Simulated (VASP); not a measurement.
These are LDA (Ceperley-Alder, Perdew-Zunger), VASP's LDA PAW potentials (set 64) (plane waves; VASP) values and carry that method's errors.

VASP input:

**INCAR**
```
SYSTEM = PbTe
PREC = Accurate; ENCUT = 400; LREAL = F
LASPH = T
EDIFF = 1E-6; NELM = 100; ALGO = Normal
LMAXMIX = 4
ISMEAR = 0; SIGMA = 0.05
IBRION = 2; NSW = 60; ISIF = 3
EDIFFG = -0.01
LWAVE = F; LCHARG = F
```

### KPOINTS
```
Automatic mesh
0
Gamma
7 7 7
0 0 0
```

### POSCAR
```
PbTe
1
    0.0000000000     3.1915908008     3.1915908008
    3.1915908008     0.0000000000     3.1915908008
    3.1915908008     3.1915908008     0.0000000000
Te Pb
1 1
Direct
  0.5000000000   0.5000000000   0.5000000000
  0.0000000000   0.0000000000   0.0000000000
```

POTCAR, in this order: Te Pb_d (LDA.64 set). Program: vasp_std.

The resulting files:

**OUTCAR**
```
 ion  position               nearest neighbor table
   1  0.500  0.500  0.500-   2 3.19   2 3.19   2 3.19   2 3.19   2 3.19   2 3.19
   2  0.000  0.000  0.000-   1 3.19   1 3.19   1 3.19   1 3.19   1 3.19   1 3.19
  LATTYP: Found a face centered cubic cell.
 ALAT       =     6.3831816016
 Subroutine PRICEL returns:
 Original cell was already a primitive cell.
 Subroutine GETGRP returns: Found 48 space group operations
The static configuration has the point symmetry O_h .
The dynamic configuration has the point symmetry O_h .
 Subroutine INISYM returns: Found 48 space group operations
 Subroutine IBZKPT returns following result:
 Found     20 irreducible k-points:

 Following reciprocal coordinates:
            Coordinates               Weight
  0.000000  0.000000  0.000000      1.000000
  0.142857  0.000000  0.000000      8.000000
  0.285714  0.000000  0.000000      8.000000
  0.428571  0.000000  0.000000      8.000000
  0.142857  0.142857  0.000000      6.000000
  0.285714  0.142857  0.000000     24.000000
  0.428571  0.142857  0.000000     24.000000
 -0.428571  0.142857  0.000000     24.000000
 -0.285714  0.142857  0.000000     24.000000
...
```

### OSZICAR
```
       N       E                     dE             d eps       ncg     rms          rms(c)
DAV:   1     0.140905539632E+03    0.14091E+03   -0.79630E+03   560   0.114E+03
DAV:   2     0.761100917188E+00   -0.14014E+03   -0.13704E+03   596   0.312E+02
DAV:   3    -0.865305755318E+01   -0.94142E+01   -0.93188E+01   734   0.890E+01
DAV:   4    -0.888509463571E+01   -0.23204E+00   -0.23197E+00   684   0.175E+01
DAV:   5    -0.889162380070E+01   -0.65292E-02   -0.65291E-02   766   0.238E+00    0.368E+00
DAV:   6    -0.878503073668E+01    0.10659E+00   -0.24414E-01   798   0.428E+00    0.233E+00
DAV:   7    -0.877766020672E+01    0.73705E-02   -0.66269E-02   706   0.155E+00    0.911E-01
DAV:   8    -0.877699013343E+01    0.67007E-03   -0.75973E-03   674   0.984E-01    0.128E-01
DAV:   9    -0.877693997875E+01    0.50155E-04   -0.87380E-04   792   0.315E-01    0.324E-02
DAV:  10    -0.877693475720E+01    0.52216E-05   -0.56457E-05   644   0.671E-02    0.247E-02
DAV:  11    -0.877693502262E+01   -0.26542E-06   -0.19586E-05   728   0.328E-02    0.103E-02
DAV:  12    -0.877693505385E+01   -0.31232E-07   -0.13846E-06   426   0.984E-03
   1 F= -.87769351E+01 E0= -.87769351E+01  d E =-.877694E+01
```

### OUTCAR
```
------------------------ aborting loop because EDIFF is reached ----------------------------------------
  FORCE on cell =-STRESS in cart. coord.  units (eV):
  Direction    XX          YY          ZZ          XY          YZ          ZX
  --------------------------------------------------------------------------------------
  Total       -0.0147179     -0.0147179     -0.0147179      0.0000000      0.0000000      0.0000000
  in kB       -0.3626644     -0.3626644     -0.3626644      0.0000000      0.0000000      0.0000000
  external PRESSURE =      -0.3626644 kB  Pullay stress =       0.0000000 kB
  volume of cell :       65.02
      direct lattice vectors                 reciprocal lattice vectors
     0.000000000  3.191590801  3.191590801    -0.156661687  0.156661687  0.156661687
     3.191590801  0.000000000  3.191590801     0.156661687 -0.156661687  0.156661687
     3.191590801  3.191590801  0.000000000     0.156661687  0.156661687 -0.156661687
  FREE ENERGIE OF THE ION-ELECTRON SYSTEM (eV)
  ---------------------------------------------------
  free  energy   TOTEN  =        -8.7769350539 eV

  energy  without entropy=       -8.7769350539  energy(sigma->0) =       -8.77693505

 reached required accuracy - stopping structural energy minimisation
```
(Selected blocks of OUTCAR.)

OUTCAR:
```
 val. band max:        5.7815665087   @ k =   0.4286   0.0000   0.0000

 cond. band min:       6.6649760215   @ k =   0.4286   0.0000   0.0000


 Fermi energy:         6.0689029961

 k-point     1 :       0.0000    0.0000    0.0000
  band No.  band energies     occupation
      1     -10.8316      2.00000
      2     -10.8316      2.00000
      3     -10.8146      2.00000
      4     -10.8146      2.00000
      5     -10.8146      2.00000
      6      -6.4657      2.00000
      7       0.3237      2.00000
      8       4.4141      2.00000
      9       4.4141      2.00000
     10       4.4141      2.00000
     11       9.9323      0.00000
     12       9.9323      0.00000
     13       9.9323      0.00000
     14      11.5998      0.00000

 k-point     2 :       0.1429    0.0000    0.0000
  band No.  band energies     occupation
      1     -10.8344      2.00000
      2     -10.8344      2.00000
      3     -10.8140      2.00000
      4     -10.8113      2.00000
      5     -10.8113      2.00000
      6      -6.2821      2.00000
      7      -0.2948      2.00000
      8       4.4705      2.00000
      9       4.4705      2.00000
     10       4.7646      2.00000
     11       8.9565      0.00000
     12       9.1666      0.00000
     13       9.1666      0.00000
     14      11.4009      0.00000

 k-point     3 :       0.2857    0.0000    0.0000
  band No.  band energies     occupation
      1     -10.8420      2.00000
      2     -10.8420      2.00000
      3     -10.8131      2.00000
      4     -10.8028      2.00000
      5     -10.8028      2.00000
      6      -5.7607      2.00000
      7      -1.5640      2.00000
      8       4.6449      2.00000
      9       4.6449      2.00000
     10       5.3204      2.00000
     11       7.6183      0.00000
     12       7.9663      0.00000
     13       7.9663      0.00000
     14      11.9729      0.00000

 k-point     4 :       0.4286    0.0000    0.0000
  band No.  band energies     occupation
...
```

Unless said otherwise, spin-orbit coupling is left out, though it shifts the bands of the heavy elements here. The band edges are those on the 7 × 7 × 7 mesh, which misses the L point (0.5 0 0), where PbTe has its direct gap. The gap between the printed edges is therefore wider than this level's true gap.

The compound is PbTe in the rock salt structure. It was relaxed first. The start is the result of an earlier pass.
